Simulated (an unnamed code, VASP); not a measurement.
# HfS2: VASP beside the unnamed code, part 2 of 3

Aim: how closely do two programs agree when they are given the same cell, functional and k mesh? The cell is taken from a series of runs on this material, whose earlier steps may have relaxed, scaled, displaced or heated it; both programs get it as it stands.

VASP 6.6.1 and the unnamed code.

So far: The structure; VASP: zone-centre phonons, PBE, pair 1.

## (3) the unnamed code: zone-centre phonons, PBE, pair 1

Level of this step: the unnamed code beside VASP: Kohn-Sham DFT, plane waves, PBE (unnamed code).

The unnamed code runs on its PAW soft_1 files.

The same cell, functional and mesh now go to the unnamed code, which takes its cutoff from its data sets.

input.yaml

```yaml
crystal:
  lattice:
    - [3.6884475614, 0.0, 0.0]
    - [-1.8442237807, 3.1942892887, 0.0]
    - [0.0, 0.0, 29.504]
  atoms:
    - { symbol: Hf, position: [0.0, 0.0, 0.3389370933] }
    - { symbol: S, position: [0.3333333333, 0.6666666667, 0.3873926124] }
    - { symbol: S, position: [0.6666666667, 0.3333333333, 0.2904815742] }
  periodic: [true, true, false]
kpoints:
  mp_grid: { grid: [9, 9, 1] }
hamiltonian:
  xc: pbe
  pseudopotentials: { kind: paw, paw: { folder: soft_1 } }
scf:
  occupations: { method: fixed }
output:
  eigenvalues: true
phonons:
  method: dfpt
```

The run is started by

```sh
$ dft run input.yaml --threads 4 --pin off --max-ram 16384MiB --backend cpu --events-out ev --progress --plain --runs-dir out
```

Numbers of over 12 decimals in the logs are rounded to 6 here.

What it wrote:

```text
Warning: crystal.symmetry: narrowed to the stabiliser of the run's FFT grids — unitary ops 12 → 6. A phonons.method: dfpt run fills in the rows of the dynamical matrix that it does not solve by its symmetry operations, which is exact only for operations that map its FFT grids onto themselves: filled in by any other, the frequencies could depend on the order in which like atoms are typed, or, by more than the grids' own error, on where the crystal sits among the grids' points. Excluded: 6 operations. The run can therefore solve more perturbations, solve them on more k-points, or both, and cost more. [rest of the remark cut]
Engine: dft, aarch64-unknown-linux-gnu
Pseudopotentials: kind: paw
Pseudopotential: Hf, paw, valence charge 26, recommended cutoff 420 eV (normal), soft_1/Hf.paw
Pseudopotential: S, paw, valence charge 6, recommended cutoff 420 eV (normal), soft_1/S.paw
Functional definition: PBE
  parameter kappa = 0.804
  parameter beta = 0.066725
  exchange = pbe_x(kappa = kappa, mu = beta*pi^2/3)
  correlation = pbe_c(beta = beta)
Crystal: 3 atoms, lattice volume = 347.615 Å³
Basis set: ecut = 420 eV, 6807 PW (Γ), exchange–correlation on 50×50×400 points (8 copies of the dense FFT grid, shifted against one another)
Bands: 23, of which v1, the nominal top of the filled ones, is band 19 counted from 1 (18 counted from 0)
Symmetry: 12 space group operations
k-points: 25 of 81 (irreducible under 2 space group operations, time reversal used)
Non-local potential: Hf, projectors of the file, l = 0: 3, l = 1: 2, l = 2: 2, l = 3: 3
Non-local potential: S, projectors of the file, l = 0: 2, l = 1: 2, l = 2: 1
PAW form: soft (Blöchl's): semilocal exchange-correlation on the pseudo side does not see the compensation charge
PAW one-centre angular grid: Hf, 590 points (default); XC on 64 Gauss nodes
PAW one-centre angular grid: S, 110 points (default); XC on 64 Gauss nodes
Initial density: superposition of atomic densities (neutral atoms: chi_scale 0, normalization atom)
Initial wavefunctions: pseudopotential atomic-orbital guess
Functional: x = pbe(κ = 0.804, μ = 0.219515), c = pbe(β = 0.066725)
SCF iter   1: F=—  HF=-17532.000362 eV  |F-HF|=—  |Δ(HF+E_count)|=         —  Δρ=2.37e-2  dr2=3.29e0  ethr=3.10e-3  ⟨swp⟩=7.4  Hψ=3271  notcnv=0  defer=43
preconditioner: auto → none  [insulator: Δε(μ)=2.465 eV  Ē_g=11.507 eV  n_scr=16 (ndim 8)  ℏωp=10.9 eV  f_vac=0.774  ε∞_Penn≈1.9]
SCF iter   2: F=—  HF=-17531.302244 eV  |F-HF|=—  |Δ(HF+E_count)|=   6.98e-1  Δρ=1.33e-2  dr2=1.25e0  ethr=3.10e-3  ⟨swp⟩=4.2  Hψ=1649  notcnv=0  defer=41
SCF iter   3: F=—  HF=-17531.075360 eV  |F-HF|=—  |Δ(HF+E_count)|=   2.27e-1  Δρ=6.27e-3  dr2=2.36e-1  ethr=3.10e-3  ⟨swp⟩=4.4  Hψ=1363  notcnv=0  defer=47
SCF iter   4: F=—  HF=-17531.039879 eV  |F-HF|=—  |Δ(HF+E_count)|=   3.55e-2  Δρ=3.11e-3  dr2=2.29e-2  ethr=6.21e-4  ⟨swp⟩=3.8  Hψ=1169  notcnv=0  defer=48
SCF iter   5: F=—  HF=-17531.041938 eV  |F-HF|=—  |Δ(HF+E_count)|=   2.06e-3  Δρ=7.32e-4  dr2=1.12e-3  ethr=6.03e-5  ⟨swp⟩=3.8  Hψ=1354  notcnv=0  defer=49
SCF iter   6: F=—  HF=-17531.041457 eV  |F-HF|=—  |Δ(HF+E_count)|=   4.82e-4  Δρ=1.84e-4  dr2=1.93e-4  ethr=2.95e-6  ⟨swp⟩=3.0  Hψ=1347  notcnv=0  defer=50
SCF iter   7: F=—  HF=-17531.041420 eV  |F-HF|=—  |Δ(HF+E_count)|=   3.65e-5  Δρ=4.64e-5  dr2=4.04e-6  ethr=5.09e-7  ⟨swp⟩=3.8  Hψ=1236  notcnv=0  defer=49
SCF iter   8: F=—  HF=-17531.041424 eV  |F-HF|=—  |Δ(HF+E_count)|=   3.45e-6  Δρ=1.11e-5  dr2=3.89e-7  ethr=1.06e-8  ⟨swp⟩=3.4  Hψ=1380  notcnv=0  defer=49
SCF iter   9: F=—  HF=-17531.041394 eV  |F-HF|=—  |Δ(HF+E_count)|=   2.95e-5  Δρ=3.53e-6  dr2=8.20e-8  ethr=1.02e-9  ⟨swp⟩=3.4  Hψ=1272  notcnv=0  defer=48
SCF iter  10: F=—  HF=-17531.041394 eV  |F-HF|=—  |Δ(HF+E_count)|=   1.38e-8  Δρ=1.13e-6  dr2=6.39e-9  ethr=2.16e-10  ⟨swp⟩=3.1  Hψ=964  notcnv=0  defer=47
SCF iter  11: F=—  HF=-17531.041394 eV  |F-HF|=—  |Δ(HF+E_count)|=   1.19e-9  Δρ=2.17e-7  dr2=1.08e-10  ethr=1.68e-11  ⟨swp⟩=3.3  Hψ=1346  notcnv=0  defer=46
SCF iter  12: F=-17531.041394 eV  HF=-17531.041394 eV  |F-HF|=2.91e-11  |Δ(HF+E_count)|=  1.46e-11  Δρ=3.51e-8  dr2=3.03e-12  ethr=1.00e-12  ⟨swp⟩=21.0  Hψ=6305  notcnv=0
SCF 1 converged in 12 iterations: F = -17531.041394 eV  dr2 = 3.03e-12
  greatest PAW one-centre occupation: 0.999 electrons in one spin orbital (limit 2), on the Hf atom at site 0 (counted from 0), in its partial waves of l = 0
DFPT response loops at Γ: preconditioner auto → none (the input reference at scf.mixing.eps_inf says where Resta's filter doesn't serve); β = 0.50; Broyden in place of MSR1
SCF converged after 12 iterations
Free energy (F): -17531.041394 eV
Harris-Foulkes:  -17531.041394 eV  (|F-HF|=2.91e-11)
Internal energy: -17531.041394 eV  (E = F + TS)
E sigma→0 (E₀):  -17531.041394 eV
Fermi energy:    -6.476789 eV
--- Per-component energies (eV) ---
  E_band       = -793.440026
  E_kinetic    = 614.087807
  E_local      = -77456.290927  (includes V_loc(G=0)·N_el)
  E_nonlocal   = 129.800065
  E_hartree    = 38207.734933
  E_xc         = -443.118493
  E_vxc        = -418.484414  (∫ρ·V_xc dr)
  E_paw        = -8914.406694  (= ΣΔE_a)
  E_vpaw       = -78.022393  (= ΣTr[D̂ρ^β])
  E_aug_tail   = 0.000079  (compensation charges beyond the density's cutoff)
  E_ewald      = 30331.151835
  E_smearing   = -0.000000  (= −TS)
  E_closure    = -0.000000  (closes the sum)
  Σ components = -17531.041394   (vs F -17531.041394, Δ=0.00e0)
--- Band table (eV; the first three rows and the last of 25) ---
  k-point 0: bands = [... 15 lower, -9.0768, -7.1923, -6.4768, -6.4768, -4.3875, -4.3875, -3.5884, -1.1390]
  k-point 1: bands = [... 15 lower, -9.0042, -7.2606, -6.9549, -6.7825, -4.3731, -3.9951, -3.3205, -1.3649]
  k-point 2: bands = [... 15 lower, -8.8506, -8.4962, -7.2542, -6.8222, -4.6257, -3.3154, -2.8527, -1.5550]
  k-point 24: bands = [... 15 lower, -8.9258, -8.5830, -8.3606, -7.3141, -3.8819, -3.4597, -2.4237, -1.3007]
--- Phonons (Γ-DFPT): 6 representative perturbations + reference, on 25 of 81 k-points (Σ response iterations 26) ---
  ASR residual: 3.662e-5 → 0.000e0 eV/Å²; symmetrization residual: 6.243e-6 eV/Å²
  The last average, over the group as it would stand without the narrowing to the FFT grids, took up to 5.200e-7 eV/Å² of the zone centre's force constants
  ASR residual per site (eV/Å²): 1.79e-5 1.28e-5 3.66e-5
  Γ frequencies (cm⁻¹): 0.00 0.00 0.00 138.38 138.38 249.31 249.31 306.32 308.60
  non-analytic LO–TO correction: not included (Born effective charges unavailable; polar crystals: no LO–TO splitting at Γ)
```

It took 36 s on 4 threads of Arm Neoverse V2, shared host; peak memory 1.1 GiB.

In the SCF lines HF is the Harris–Foulkes energy and dr2 the Hartree energy of the density residual, in eV; the loop may stop once dr2 is under the threshold and the program's other checks hold. Hψ counts applications of the Hamiltonian.

## (4) Differences

Known differences besides the potentials themselves: fixed occupations in the unnamed code, narrow Gaussian smearing in VASP; the unnamed code cuts the interaction across the vacuum, VASP repeats the sheet without a dipole correction; the data sets hold 38 valence electrons in the unnamed code (on its PAW soft_1 files) and 22 in VASP; the cutoff is 420 eV in the unnamed code and 500 eV in VASP. Total energies have different zeros and are not compared.

Compared:

```csv
quantity,unnamed code,VASP,difference
optical mode 1 to 2 (cm⁻¹),138.4,135.3,+2.28 %
optical mode 3 to 4 (cm⁻¹),249.3,248.2,+0.43 %
optical mode 5 (cm⁻¹),306.3,305.7,+0.22 %
optical mode 6 (cm⁻¹),308.6,308.5,+0.03 %
```

Modes are paired by rising frequency, not by their patterns, so a pair may set unlike modes beside each other; they are those without the splitting of longitudinal modes. Where the cell holds vacuum, a pressure given here is an average over it and none of the material.

## (5) the unnamed code: zone-centre phonons, PBE, pair 2

Second derivatives magnify differences that forces hide, and they need a tight electronic threshold.

The cell is taken from a series of runs on this material, whose earlier steps may have relaxed, scaled, displaced or heated it; both programs get it as it stands.

input.yaml, the sections that differ from step 3:

```yaml
crystal:
  lattice:
    - [3.7249668442, 0.0, 0.0]
    - [-1.8624834221, 3.1626626621, 0.0]
    - [0.0, 0.0, 29.504]
  atoms:
    - { symbol: Hf, position: [0.0, 0.0, 0.3389370933] }
    - { symbol: S, position: [0.334698796, 0.6693975919, 0.3873949507] }
    - { symbol: S, position: [0.665301204, 0.3306024081, 0.2904792359] }
  periodic: [true, true, false]
# kpoints, hamiltonian, scf, output, phonons: as in step 3
```

What it wrote:

```text
[...]
Crystal: 3 atoms, lattice volume = 347.581 Å³
Basis set: ecut = 420 eV, 6775 PW (Γ), exchange–correlation on 50×50×400 points (8 copies of the dense FFT grid, shifted against one another)
Bands: 23, of which v1, the nominal top of the filled ones, is band 19 counted from 1 (18 counted from 0)
Symmetry: 4 space group operations
[...]
k-point 2: bands = [... 15 lower, -8.9073, -8.4647, -7.3395, -6.8011, -4.5969, -3.3555, -2.8783, -1.5165]
  k-point 24: bands = [... 15 lower, -8.9342, -8.6179, -8.3161, -7.3028, -3.8625, -3.4230, -2.5478, -1.2538]
[...]
ASR residual: 1.206e-4 → 0.000e0 eV/Å²; symmetrization residual: 4.020e-6 eV/Å²
[...]
ASR residual per site (eV/Å²): 6.35e-5 1.19e-4 1.21e-4
  Γ frequencies (cm⁻¹): 0.00 0.00 0.00 134.73 140.88 247.47 250.80 306.47 308.74
[...]
[key lines of the parts left out:]
SCF converged after 12 iterations
Free energy (F): -17531.036970 eV
Fermi energy:    -6.423748 eV
```

It took 56 s on 4 threads of Arm Neoverse V2, shared host; peak memory 1.1 GiB.

## (6) VASP: zone-centre phonons, PBE, pair 2

The same cell, functional and mesh now go to VASP, with its own data sets.

INCAR

```
SYSTEM = HfS2
PREC = Accurate
ENCUT = 500
EDIFF = 1E-08
NELM = 120
ISMEAR = 0
SIGMA = 0.01
LREAL = .FALSE.
ALGO = Normal
GGA = PE
NBANDS = 17
LASPH = .TRUE.
LORBIT = 11
LWAVE = .FALSE.
LCHARG = .FALSE.
ISIF = 2
IBRION = 8
GGA_COMPAT = .FALSE.
EFERMI = MIDGAP
NELMDL = -8
KPAR = 2
```

POSCAR

```
HfS2
1.0
    3.7249668442      0.0000000000      0.0000000000
   -1.8624834221      3.1626626621      0.0000000000
    0.0000000000      0.0000000000     29.5040000000
Hf S
1 2
Direct
    0.0000000000      0.0000000000      0.3389370933
    0.3346987960      0.6693975919      0.3873949507
    0.6653012040      0.3306024081      0.2904792359
```

KPOINTS

```
Automatic mesh
0
Gamma
9 9 1
0 0 0
```

PAW data sets: Hf_pv and S (PBE family, release 64).

The run is started by

```sh
$ mpirun -np 2 vasp_std
```

What it wrote:

```text
[... set-up lines as in an earlier step ...]
 entering main loop
       N       E                     dE             d eps       ncg     rms          rms(c)
DAV:   1     0.112593640380E+03    0.11259E+03   -0.89075E+03  1050   0.880E+02
DAV:   2    -0.871445734773E+01   -0.12131E+03   -0.11805E+03  1173   0.164E+02
DAV:   3    -0.246065748211E+02   -0.15892E+02   -0.15840E+02  1164   0.592E+01
DAV:   4    -0.248698270436E+02   -0.26325E+00   -0.26261E+00  1228   0.957E+00
[...]
DAV:  28    -0.229085347059E+02   -0.72428E-07    0.57757E-11  1019   0.568E-05    0.194E-05
DAV:  29    -0.229085347462E+02   -0.40266E-07    0.99061E-11   839   0.449E-05    0.528E-05
DAV:  30    -0.229085347526E+02   -0.64110E-08    0.24737E-10   864   0.185E-05
   1 F= -.22908535E+02 E0= -.22908535E+02  d E =0.000000E+00
 Linear response reoptimize wavefunctions to high precision
DAV:   1    -0.229085347548E+02   -0.21892E-08    0.25987E-10   895   0.114E-05
DAV:   2    -0.229085347547E+02    0.25466E-10    0.27077E-10   609   0.306E-06
 Linear response DOF=           6
 Linear response progress:
[...]
RMM:  15    -0.104278832065E+00    0.11948E-07    0.15927E-07  1582   0.805E-05    0.156E-05
RMM:  16    -0.104278732663E+00    0.99403E-07    0.77563E-08  1610   0.856E-05    0.873E-06
RMM:  17    -0.104278730998E+00    0.16651E-08    0.49053E-08  1612   0.795E-05    0.812E-06
 first order change of Fermi-energy  -0.51830E-01
 force on displaced ion       2 direction 2 :   0.000  -4.521  -0.236
 Linear response progress:
  Degree of freedom:   6/  6
       N       E                     dE             d eps       ncg     rms          rms(c)
RMM:   1    -0.143271213819E+00   -0.14327E+00    0.14777E-02  2110   0.188E+00
RMM:   2    -0.141542887789E+00    0.17283E-02   -0.31284E-03  1436   0.335E-01    0.526E-01
RMM:   3    -0.141562920564E+00   -0.20033E-04   -0.51077E-04  1490   0.102E-01    0.288E-01
RMM:   4    -0.141727980097E+00   -0.16506E-03   -0.16948E-04  1544   0.528E-02    0.491E-02
[...]
RMM:  19    -0.141632014184E+00    0.16914E-07    0.52848E-08  1588   0.618E-05    0.465E-06
RMM:  20    -0.141632025203E+00   -0.11019E-07    0.54598E-08  1516   0.579E-05    0.277E-06
RMM:  21    -0.141632026997E+00   -0.17941E-08    0.62777E-08  1472   0.546E-05    0.147E-06
 first order change of Fermi-energy  -0.41733E+00
 force on displaced ion       2 direction 3 :  -0.000  -0.224  -9.671
 Linear response finished
```

Parts of OUTCAR (step 6):

```text
  Total       -1.3834737     -0.4822504     -0.2118115      0.0000000     -0.0047139      0.0000000
  in kB       -6.3771305     -2.2229363     -0.9763463      0.0000000     -0.0217286      0.0000000
  external PRESSURE =      -3.1921377 kB  Pullay stress =       0.0000000 kB

 POSITION                                       TOTAL-FORCE (eV/Angst)
 -----------------------------------------------------------------------------------
      0.00000      0.00000     10.00000         0.000000      0.000000      0.000000
      0.00000      2.11708     11.42970         0.000000     -0.001545     -0.066248
      1.86248      1.04558      8.57030         0.000000      0.001545      0.066248
 -----------------------------------------------------------------------------------
    total drift:                                0.000000      0.000000     -0.000000

[... 2 further parts left out ...]
```

## (7) Side by side

What differs besides the data sets and the points named for the pairs above, as far as they apply: the data sets hold 38 valence electrons in the unnamed code (on its PAW soft_1 files) and 22 in VASP. Total energies have different zeros and are not compared.

Compared:

| quantity | unnamed code | VASP | difference |
| --- | --- | --- | --- |
| optical mode 1 (cm⁻¹) | 134.7 | 131.7 | +2.27 % |
| optical mode 2 (cm⁻¹) | 140.9 | 138.4 | +1.78 % |
| optical mode 3 (cm⁻¹) | 247.5 | 246.4 | +0.44 % |
| optical mode 4 (cm⁻¹) | 250.8 | 249.8 | +0.41 % |
| optical mode 5 (cm⁻¹) | 306.5 | 305.8 | +0.21 % |
| optical mode 6 (cm⁻¹) | 308.7 | 308.8 | -0.03 % |

Modes are paired by rising frequency, not by their patterns, so a pair may set unlike modes beside each other; they are those without the splitting of longitudinal modes. Where the cell holds vacuum, a pressure given here is an average over it and none of the material.

## (8) the unnamed code: zone-centre phonons, PBE, pair 3

Second derivatives magnify differences that forces hide, and they need a tight electronic threshold.

The cell is taken from a series of runs on this material, whose earlier steps may have relaxed, scaled, displaced or heated it; both programs get it as it stands.

input.yaml, the sections that differ from step 5:

```yaml
crystal:
  lattice:
    - [3.6519282786, 0.0, 0.0]
    - [-1.8259641393, 3.2259159153, 0.0]
    - [0.0, 0.0, 29.504]
  atoms:
    - { symbol: Hf, position: [0.0, 0.0, 0.3389370933] }
    - { symbol: S, position: [0.3320585332, 0.6641170664, 0.387394822] }
    - { symbol: S, position: [0.6679414668, 0.3358829336, 0.2904793646] }
  periodic: [true, true, false]
# kpoints, hamiltonian, scf, output, phonons: as in step 5
```

The run is started by

```sh
$ dft run input.yaml --threads 4 --pin off --max-ram 16384MiB --backend cpu --events-out ev --progress --plain --runs-dir out
```

What it wrote:

```text
[...]
Crystal: 3 atoms, lattice volume = 347.581 Å³
Basis set: ecut = 420 eV, 6751 PW (Γ), exchange–correlation on 50×50×400 points (8 copies of the dense FFT grid, shifted against one another)
Bands: 23, of which v1, the nominal top of the filled ones, is band 19 counted from 1 (18 counted from 0)
Symmetry: 4 space group operations
[...]
k-point 2: bands = [... 15 lower, -8.7883, -8.5253, -7.1654, -6.8427, -4.6583, -3.2735, -2.8301, -1.5945]
  k-point 24: bands = [... 15 lower, -8.9154, -8.5478, -8.4046, -7.3247, -3.8992, -3.4997, -2.2958, -1.3493]
[...]
ASR residual: 1.003e-4 → 0.000e0 eV/Å²; symmetrization residual: 2.883e-6 eV/Å²
[...]
ASR residual per site (eV/Å²): 1.94e-5 8.17e-5 1.00e-4
  Γ frequencies (cm⁻¹): 0.00 0.00 0.00 134.81 140.81 247.46 250.82 306.46 308.73
[...]
[key lines of the parts left out:]
SCF converged after 12 iterations
Free energy (F): -17531.036875 eV
Fermi energy:    -6.421454 eV
```

Wall time 65 s (4 threads of Arm Neoverse V2, shared host); peak memory 1.1 GiB.

(Part 2 of 3 ends here.)

[Lines on the potential files, build, host, timing and source positions are cut from VASP's logs without a mark.]

[Logs are printed without paths, hosts, clocks, repeated set-up lines and the standing remarks that a program may print on its own settings, such as how far it seeks lower states.]

[Hosts, paths, dates, database ids (printed as entryN), source tags and the programs' standing remarks are cut or masked in the printed files.]

[VASP runs that did not converge can be left out without a line of their own.]
